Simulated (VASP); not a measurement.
Calculation: PBE GGA, VASP's PBE PAW potentials (set 64) (plane waves; VASP).

The input files of a VASP run:

**INCAR**
```
ALGO = Normal
DIPOL = 0.5 0.5 0.5
EDIFF = 1E-6
ENCUT = 400
GGA = PE
IDIPOL = 3
ISMEAR = 1
LASPH = .TRUE.
LCHARG = .FALSE.
LDIPOL = .TRUE.
LMAXMIX = 4
LORBIT = 11
LREAL = .FALSE.
LVHAR = .TRUE.
LWAVE = .FALSE.
NELM = 100
NELMIN = 4
PREC = Normal
SIGMA = 0.1
SYSTEM = CoAl(110) slab
```

KPOINTS:
```
Automatic mesh
0
Gamma
10 7 1
0 0 0
```

### POSCAR
```
CoAl(110) slab
2.8511760
  1.0000000220   0.0000000000   0.0000000000
  0.0000000000   1.4142136676   0.0000000000
  0.0000000000   0.0000000000  10.1945030219
Al Co
7 7
Cart
  0.5000000110   0.0000000000   2.9387004998
  0.5000000110   0.7071068338   3.6817380125
  0.5000000110   1.4142136676   4.3871130103
  0.5000000110   0.7071068338   5.0972515110
  0.5000000110   0.0000000000   5.8073900116
  0.5000000110   0.7071068338   6.5127650094
  0.5000000110   0.0000000000   7.2558025221
  0.0000000000   0.7071068338   3.0067482815
  0.0000000000   0.0000000000   3.6902535828
  0.0000000000   0.7071068338   4.3945343251
  0.0000000000   0.0000000000   5.0972515110
  0.0000000000   0.7071068338   5.7999686968
  0.0000000000   0.0000000000   6.5042494391
  1.0000000220   0.7071068338   7.1877547404
```

POTCAR, in this order: Al Co (PBE.64 set). Program: vasp_std. Read from the step before: WAVECAR.

The resulting files:

### OSZICAR
```
       N       E                     dE             d eps       ncg     rms          rms(c)
DAV:   1    -0.808731473988E+02   -0.80873E+02   -0.67951E-03  4276   0.126E+00    0.556E-01
DAV:   2    -0.810067724156E+02   -0.13363E+00   -0.48001E-01  4196   0.108E+01    0.404E+00
DAV:   3    -0.808698221268E+02    0.13695E+00   -0.32890E-01  4208   0.101E+01    0.332E-01
DAV:   4    -0.808708714476E+02   -0.10493E-02   -0.14908E-02  3458   0.119E+00    0.153E-01
DAV:   5    -0.808707077283E+02    0.16372E-03   -0.13688E-03  3572   0.551E-01    0.457E-02
DAV:   6    -0.808707200202E+02   -0.12292E-04   -0.20146E-04  3516   0.202E-01    0.517E-02
DAV:   7    -0.808707039350E+02    0.16085E-04   -0.94923E-05  3344   0.160E-01    0.190E-02
DAV:   8    -0.808707022592E+02    0.16758E-05   -0.15283E-05  3386   0.514E-02    0.690E-03
DAV:   9    -0.808707021708E+02    0.88377E-07   -0.20870E-06  1562   0.152E-02
   1 F= -.80870702E+02 E0= -.80869808E+02  d E =-.268129E-02
```

File OUTCAR:
```
------------------------ aborting loop because EDIFF is reached ----------------------------------------
  FORCE on cell =-STRESS in cart. coord.  units (eV):
  Direction    XX          YY          ZZ          XY          YZ          ZX
  --------------------------------------------------------------------------------------
  Total       -5.6954252     -3.5281196     -0.1588732      0.0000000      0.0000000      0.0000000
  in kB      -27.3076017    -16.9161178     -0.7617421      0.0000000      0.0000000      0.0000000
  external PRESSURE =     -14.9951539 kB  Pullay stress =       0.0000000 kB
  volume of cell :      334.16
      direct lattice vectors                 reciprocal lattice vectors
     2.851176063  0.000000000  0.000000000     0.350732462  0.000000000  0.000000000
     0.000000000  4.032172068  0.000000000     0.000000000  0.248005289  0.000000000
     0.000000000  0.000000000 29.066322348     0.000000000  0.000000000  0.034404077
 POSITION                                       TOTAL-FORCE (eV/Angst)
 -----------------------------------------------------------------------------------
      1.42559      0.00000      8.37875         0.000000      0.000000     -0.000077
      1.42559      2.01609     10.49728         0.000000     -0.000000     -0.008050
      1.42559      0.00000     12.50843         0.000000      0.000000     -0.001121
      1.42559      2.01609     14.53316         0.000000     -0.000000      0.000000
      1.42559      0.00000     16.55789         0.000000     -0.000000      0.001121
      1.42559      2.01609     18.56904         0.000000     -0.000000      0.008050
      1.42559      0.00000     20.68757         0.000000      0.000000      0.000077
      0.00000      2.01609      8.57277         0.000000     -0.000000      0.002284
      0.00000      0.00000     10.52156         0.000000     -0.000000     -0.010439
      0.00000      2.01609     12.52959         0.000000      0.000000     -0.006387
      0.00000      0.00000     14.53316         0.000000     -0.000000      0.000000
      0.00000      2.01609     16.53673         0.000000     -0.000000      0.006387
      0.00000      0.00000     18.54476        -0.000000     -0.000000      0.010439
      0.00000      2.01609     20.49355        -0.000000     -0.000000     -0.002284
 -----------------------------------------------------------------------------------
    total drift:                               -0.000000     -0.000000      0.000000
  FREE ENERGIE OF THE ION-ELECTRON SYSTEM (eV)
  ---------------------------------------------------
  free  energy   TOTEN  =       -80.8707021708 eV

  energy  without entropy=      -80.8680208843  energy(sigma->0) =      -80.86980841

 total charge

# of ion       s       p       d       tot
------------------------------------------
    1        0.422   0.369   0.000   0.791
    2        0.401   0.431   0.000   0.832
    3        0.396   0.429   0.000   0.825
    4        0.396   0.430   0.000   0.826
    5        0.396   0.429   0.000   0.825
    6        0.401   0.431   0.000   0.832
    7        0.422   0.369   0.000   0.791
    8        0.425   0.410   7.458   8.293
    9        0.432   0.482   7.497   8.411
   10        0.435   0.505   7.501   8.441
   11        0.434   0.504   7.498   8.436
   12        0.435   0.505   7.501   8.441
   13        0.432   0.482   7.497   8.411
   14        0.425   0.410   7.458   8.293
--------------------------------------------------
tot          5.851   6.186  52.410  64.447
```
(Selected blocks of OUTCAR.)

The cell is a thin slab with vacuum, built from CoAl (CsCl type): (110) face. The run is not spin-polarised, so no magnetic state was tried.
